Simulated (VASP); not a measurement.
# BPd2 (Ibam) in VASP: single point with r2SCAN

Aim: the single point of BPd2 with r2SCAN.

Everything below comes from runs of VASP 6.6.1. Logs are shortened: lines on timing, memory, paths and dates and some standing lists are left out, and cuts for length are marked.

## 1. The cell of the first run

It takes space group Ibam (No. 72, orthorhombic). Conventional cell: a = 4.857 Å, b = 8.603 Å, c = 5.310 Å, α = 90.00°, β = 90.00°, γ = 90.00°. B (site symmetry 222) has 4 Pd at 1.92 Å within 2.5 Å. Within 2.5 Å of Pd (site symmetry m) lie 2 B at 1.92 Å.

## 2. Single point, r2SCAN

The input, POSCAR:

```
BPd2
1.0
    0.0000000000      5.3100544700      0.0000000000
    4.8572597100      0.0000000000      0.0000000000
    2.4286298500      2.6550277300     -4.3015556500
B Pd
2 4
Direct
    0.2500000000      0.0000000000      0.0000000000
    0.7500000000      0.0000000000      0.0000000000
    0.1100000000      0.3190000000      0.7800000000
    0.6100000000      0.9010000000      0.7800000000
    0.3900000000      0.0990000000      0.2200000000
    0.8900000000      0.6810000000      0.2200000000
```

The input, INCAR.step1:

```
PREC = Accurate ; ENCUT = 590
ISMEAR = -1 ; SIGMA = 0.1
LREAL = F ; LASPH = T
NELM = 120 ; NBANDS = 48
GGA = PE ; ALGO = Normal
EDIFF = 1E-5 ; LWAVE = T
LCHARG = F ; GGA_COMPAT = F
```

The input, INCAR.step2:

```
PREC = Accurate ; ENCUT = 590
EDIFF = 1E-6 ; ISMEAR = -1
SIGMA = 0.1 ; LREAL = F
LASPH = T ; NELM = 120
ALGO = Normal ; ISIF = 2
LWAVE = F ; LCHARG = T
METAGGA = R2SCAN ; LMIXTAU = T
LELF = T ; LVHAR = T
NBANDS = 48 ; ISTART = 1
GGA_COMPAT = F
```

The input, KPOINTS:

```
regular mesh
0
Gamma
  8 8 8
```

Potentials or basis: VASP PAW PBE potentials, release 64 (B, Pd_sv_GW).

Launch:

```
cat potpaw_PBE.64/B/POTCAR potpaw_PBE.64/Pd_sv_GW/POTCAR > POTCAR
cp INCAR.step1 INCAR
mpirun -np 1 vasp_std > vasp.out
cp INCAR.step2 INCAR
mpirun -np 1 vasp_std > vasp.out
```

OUTCAR:

```text
PREC = Accurate
   ENCUT = 590
   EDIFF = 1E-6
   ISMEAR = -1
   LREAL = F
   LASPH = T
   NELM = 120
   ISIF = 2
   METAGGA = R2SCAN
   ISTART = 1

 ion  position               nearest neighbor table
   1  0.250  0.000  0.000-   4 1.92   6 1.92   5 1.92   3 1.92
   2  0.750  0.000  0.000-   5 1.92   3 1.92   4 1.92   6 1.92
   3  0.110  0.319  0.780-   2 1.92   1 1.92
   4  0.610  0.901  0.780-   1 1.92   2 1.92
   5  0.390  0.099  0.220-   2 1.92   1 1.92
   6  0.890  0.681  0.220-   1 1.92   2 1.92

  LATTYP: Found a body centered orthorhombic cell.
 ALAT       =     4.8572597100
 B/A-ratio  =     1.0932202079
 C/A-ratio  =     1.7711861860

  Lattice vectors:

 A1 = (  -2.4286298500,   2.6550267400,   4.3015556500)
 A2 = (   2.4286298600,  -2.6550277300,   4.3015556500)
 A3 = (   2.4286298500,   2.6550277300,  -4.3015556500)

Analysis of symmetry for initial positions (statically):
=====================================================================
 Subroutine PRICEL returns:
 Original cell was already a primitive cell.

 Routine SETGRP: Setting up the symmetry group for a
 body centered orthorhombic supercell.

 Subroutine GETGRP returns: Found  8 space group operations
 (whereof  4 operations were pure point group operations)
 out of a pool of  8 trial point group operations.

The static configuration has the point symmetry C_2h.
 The point group associated with its full space group is D_2h.

Analysis of symmetry for dynamics (positions and initial velocities):
=====================================================================
 Subroutine PRICEL returns:
 Original cell was already a primitive cell.

 Routine SETGRP: Setting up the symmetry group for a
 body centered orthorhombic supercell.

 Subroutine GETGRP returns: Found  8 space group operations
 (whereof  4 operations were pure point group operations)
 out of a pool of  8 trial point group operations.

The dynamic configuration has the point symmetry C_2h.
 The point group associated with its full space group is D_2h.

 Subroutine INISYM returns: Found  8 space group operations
 (whereof  4 operations are pure point group operations),
 and found     1 'primitive' translations

----------------------------------------------------------------------------------------

                                     Primitive cell

  volume of cell :     110.9471

  direct lattice vectors                    reciprocal lattice vectors
     0.000000000  5.310054470  0.000000000     0.000000000  0.188321985  0.116237039
     4.857259710  0.000000000  0.000000000     0.205877400  0.000000000  0.116237017
     2.428629850  2.655027730 -4.301555650     0.000000000  0.000000000 -0.232474035

  length of vectors
     5.310054470  4.857259710  5.608100945     0.221305715  0.236424508  0.232474035

  position of ions in fractional coordinates (direct lattice)
     0.250000000  0.000000000  0.000000000
     0.750000000  0.000000000  0.000000000
     0.110000000  0.319000000  0.780000000
     0.610000000  0.901000000  0.780000000
     0.390000000  0.099000000  0.220000000
     0.890000000  0.681000000  0.220000000

  ion indices of the primitive-cell ions
   primitive index   ion index
                 1           1
                 2           2
                 3           3
                 4           4
                 5           5
                 6           6

----------------------------------------------------------------------------------------

 KPOINTS: regular mesh

Automatic generation of k-mesh.
 Grid dimensions read from file:
 generate k-points for:    8    8    8

 Generating k-lattice:

  Cartesian coordinates                     Fractional coordinates (reciprocal lattice)
     0.000000000  0.023540248  0.014529630     0.125000000  0.000000000 -0.000000000
     0.025734675  0.000000000  0.014529627     0.000000000  0.125000000  0.000000000
     0.000000000  0.000000000 -0.029059254     0.000000000  0.000000000  0.125000000

  Length of vectors
     0.027663214  0.029553064  0.029059254

  Shift w.r.t. Gamma in fractional coordinates (k-lattice)
     0.000000000  0.000000000  0.000000000

 Subroutine IBZKPT returns following result:
 ===========================================

 Found     95 irreducible k-points:

 Following reciprocal coordinates:
            Coordinates               Weight
  0.000000  0.000000  0.000000      1.000000
  0.125000  0.000000 -0.000000      4.000000
  0.250000  0.000000 -0.000000      4.000000
  0.375000  0.000000 -0.000000      4.000000
  0.500000  0.000000 -0.000000      2.000000
  0.000000  0.125000 -0.000000      4.000000
[... 16 lines left out ...]
  0.125000  0.375000 -0.000000      8.000000
  0.250000  0.375000 -0.000000      8.000000
 [... further k-points ...]
   k-points           NKPTS =     95   k-points in BZ     NKDIM =     95   number of bands    NBANDS=     48
   number of dos      NEDOS =    301   number of ions     NIONS =      6
   total plane-waves  NPLWV =  80640
   dimension x,y,z NGX =    42 NGY =   40 NGZ =   48
   dimension x,y,z NGXF=    84 NGYF=   80 NGZF=   96
   ions per type =               2   4
   NGX,Y,Z   is equivalent  to a cutoff of  13.15, 13.69, 14.23 a.u.
   NGXF,Y,Z  is equivalent  to a cutoff of  26.30, 27.38, 28.46 a.u.
 SYSTEM =  unknown system
   PREC   = accura    normal or accurate (medium, high low for compatibility)
   ISTART =      1    job   : 0-new  1-cont  2-samecut
   ICHARG =      0    charge: 1-file 2-atom 10-const
   ISPIN  =      1    spin polarized calculation?
   LNONCOLLINEAR =      F non collinear calculations
   LSORBIT =      F    spin-orbit coupling
   LASPH  =      T    aspherical Exc in radial PAW
   ENCUT  =  590.0 eV  43.36 Ry    6.59 a.u.  10.52  9.62 11.11*2*pi/ulx,y,z
   NELM   =    120;   NELMIN=  2; NELMDL=  0     # of ELM steps
   EDIFF  = 0.1E-05   stopping-criterion for ELM
   LREAL  =      F    real-space projection
   EDIFFG = 0.1E-04   stopping-criterion for IOM
   NSW    =      0    number of steps for IOM
   IBRION =     -1    ionic relax: 0-MD 1-quasi-New 2-CG
   NFREE  =      0    steps in history (QN), initial steepest desc. (CG)
   ISIF   =      2    stress and relaxation
   ISYM   =      2    0-nonsym 1-usesym 2-fastsym
   POTIM  = 0.5000    time-step for ionic-motion
   TEBEG  =    0.0;   TEEND  =   0.0 temperature during run
   PSTRESS=    0.0 pullay stress
   NELECT =      78.0000    total number of electrons
   NUPDOWN=      -1.0000    fix difference up-down
   EMIN   =  10.00;   EMAX   =-10.00  energy-range for DOS
   EFERMI =   0.00;   METHOD = LEGACY
   ISMEAR =    -1;   SIGMA  =   0.10  broadening in eV -4-tet -1-fermi 0-gaus
   EFERMI_NEDOS =   21; number of points for ismear=-14 and -15
   IALGO  =     38    algorithm
   IMIX   =      4    mixing-type and parameters
     AMIX     =   0.40;   BMIX     =  1.00
     AMIX_MAG =   1.60;   BMIX_MAG =  1.00
  volume/ion in A,a.u.               =      18.49       124.78
  Fermi-wavevector in a.u.,A,eV,Ry     =   1.455686  2.750848 28.831047  2.119022
  Thomas-Fermi vector in A             =   2.572692
   LORBIT       =      0    0 simple, 1 ext, 2 COOP (PROOUT), +10 PAW based schemes
   METAGGA = R2SCAN    functional components
   LHFCALC =     F    Hartree Fock is set to
   AEXX    =    0.0000 exact exchange contribution
   IVDW    =     0    specifies the selected vdW correction
   LEPSILON=     F    determine dielectric tensor
   LRPA    =     F    only Hartree local field effects (RPA)
 non-spin polarized calculation
  energy-cutoff  :      590.00
  volume of cell :      110.95
 maximum number of plane-waves:      3632
   NGX = 21   NGY = 19   NGZ = 23

 number of electron      77.9999995 magnetization

 Free energy of the ion-electron system (eV)
  ---------------------------------------------------
  ext. energy  EPLUGINS =         0.00000000
  ---------------------------------------------------
  free energy    TOTEN  =       -97.70271839 eV

  energy without entropy =      -97.64710893  energy(sigma->0) =      -97.67491366

 E-fermi :   4.2998     XC(G=0): -11.0969

 val. band max:        4.2597579707   @ k =   0.0000  -0.2500   0.2500
 cond. band min:       4.3103497697   @ k =   0.0000   0.3750   0.1250
 fundamental gap:      0.0505917990
 Fermi energy:         4.2997930551

 k-point     1 :       0.0000    0.0000    0.0000
  band No.  band energies     occupation
      1     -83.0872      2.00000
      2     -83.0833      2.00000
      3     -83.0747      2.00000
      4     -83.0735      2.00000
      5     -48.2415      2.00000
      6     -48.2301      2.00000
[... 40 lines left out ...]
     47       9.3659      0.00000
     48      10.5617      0.00000

 k-point     2 :       0.1250    0.0000   -0.0000
  band No.  band energies     occupation
      1     -83.0870      2.00000
      2     -83.0835      2.00000
      3     -83.0747      2.00000
      4     -83.0735      2.00000
      5     -48.2412      2.00000
      6     -48.2320      2.00000
[... 40 lines left out ...]
     47       9.5961      0.00000
     48      11.0864      0.00000

 k-point     3 :       0.2500    0.0000   -0.0000
  band No.  band energies     occupation
      1     -83.0866      2.00000
      2     -83.0838      2.00000
      3     -83.0746      2.00000
      4     -83.0737      2.00000
      5     -48.2405      2.00000
      6     -48.2349      2.00000
[... 40 lines left out ...]
     47      10.4815      0.00000
     48      11.0004      0.00000

 k-point     4 :       0.3750    0.0000   -0.0000
  band No.  band energies     occupation
      1     -83.0859      2.00000
      2     -83.0844      2.00000
      3     -83.0744      2.00000
      4     -83.0740      2.00000
      5     -48.2396      2.00000
      6     -48.2371      2.00000
[... 958 lines left out ...]
     47      10.7922      0.00000
     48      11.3124      0.00000

 k-point    23 :       0.1250    0.3750   -0.0000
  band No.  band energies     occupation
      1     -83.0862      2.00000
      2     -83.0834      2.00000
      3     -83.0749      2.00000
      4     -83.0742      2.00000
      5     -48.2407      2.00000
      6     -48.2314      2.00000
[... 40 lines left out ...]
     47      10.5942      0.00000
     48      11.4228      0.00000

 k-point    24 :       0.2500    0.3750   -0.0000
  band No.  band energies     occupation
      1     -83.0858      2.00000
      2     -83.0838      2.00000
      3     -83.0748      2.00000
      4     -83.0743      2.00000
      5     -48.2406      2.00000
      6     -48.2344      2.00000
[... 40 lines left out ...]
     47      10.3736      0.00000
     48      11.2858      0.00000

 [... further k-points ...]

------------------------ aborting loop because EDIFF is reached ----------------------------------------

  FORCE on cell =-STRESS in cart. coord.  units (eV):
  Direction    XX          YY          ZZ          XY          YZ          ZX
  --------------------------------------------------------------------------------------
  -------------------------------------------------------------------------------------
  Total       -2.1148866      4.2706219     -3.0439940      0.0000000      0.0000004     -0.0000000
  in kB      -30.5408992     61.6716913    -43.9580608      0.0000000      0.0000051     -0.0000001
  external PRESSURE =      -4.2757562 kB  Pullay stress =       0.0000000 kB

 VOLUME and BASIS-vectors are now :
 -----------------------------------------------------------------------------
  energy-cutoff  :      590.00
  volume of cell :      110.95
      direct lattice vectors                 reciprocal lattice vectors
     0.000000000  5.310054470  0.000000000     0.000000000  0.188321985  0.116237039
     4.857259710  0.000000000  0.000000000     0.205877400  0.000000000  0.116237017
     2.428629850  2.655027730 -4.301555650     0.000000000  0.000000000 -0.232474035

 POSITION                                       TOTAL-FORCE (eV/Angst)
 -----------------------------------------------------------------------------------
      0.00000      1.32751      0.00000         0.000000     -0.000000     -0.000000
      0.00000      3.98254      0.00000        -0.000000      0.000000     -0.000000
      3.44380      2.65503     -3.35521         1.587914     -0.000000      1.497998
      6.27072      5.31005     -3.35521        -1.587914     -0.000000      1.497998
      1.01517      2.65503     -0.94634         1.587914      0.000000     -1.497998
      3.84209      5.31005     -0.94634        -1.587914      0.000000     -1.497998
 -----------------------------------------------------------------------------------
    total drift:                               -0.000000     -0.000000      0.000000

  FREE ENERGIE OF THE ION-ELECTRON SYSTEM (eV)
  ---------------------------------------------------
  free  energy   TOTEN  =       -97.7027183936 eV

  energy  without entropy=      -97.6471089284  energy(sigma->0) =      -97.67491366
```

Wall time 29 min (1 thread of Intel Xeon 6975P-C (Granite Rapids), shared host); peak memory 0.66 GiB.

What came out:

* Free energy: -97.7027 eV
* Pressure: -0.4 GPa
* Largest force: 2.183 eV/Å
* Band gap on the k mesh: zero (bands 39 and 40 overlap by 2.18 eV)

Forces in eV/Å, atoms in the order of the input:
```
B    0.000  0.000  0.000
B    0.000  0.000  0.000
Pd   1.588  0.000  1.498
Pd  -1.588  0.000  1.498
Pd   1.588  0.000 -1.498
Pd  -1.588  0.000 -1.498
```

Stress tensor (GPa, compression positive):
```
-3.05  0.00  0.00
 0.00  6.17  0.00
 0.00  0.00 -4.40
```

Levels at points of the mesh, in eV from the Fermi level:
| k point | band 35 | band 36 | band 37 | band 38 | band 39 | band 40 | band 41 | band 42 | band 43 | band 44 |
| --- | --- | --- | --- | --- | --- | --- | --- | --- | --- | --- |
| (0.00, 0.00, 0.00) | -2.51 | -2.30 | -2.08 | 0.18 | 1.17 | 1.29 | 1.29 | 1.69 | 2.17 | 2.88 |
| (0.50, 0.00, 0.00) | -2.50 | -2.50 | -2.17 | -2.17 | 0.38 | 0.38 | 2.28 | 2.28 | 4.01 | 4.01 |
| (0.00, 0.50, 0.00) | -2.54 | -2.34 | -2.27 | -1.74 | 0.52 | 0.58 | 1.17 | 2.03 | 2.34 | 3.98 |
| (0.50, 0.50, 0.00) | -2.43 | -2.43 | -2.02 | -2.02 | -0.74 | -0.74 | 0.91 | 0.91 | 4.80 | 4.80 |
| (0.00, 0.00, 0.50) | -2.43 | -2.30 | -2.08 | -1.99 | -0.95 | 0.40 | 1.16 | 1.76 | 3.64 | 4.19 |

Caveat: the stress differs along the axes, from -4 to 6 GPa; the PAW data sets were made with another functional, which shifts forces and pressure a little.

The gap in the log of VASP goes by the Fermi energy; the results here count the filled bands.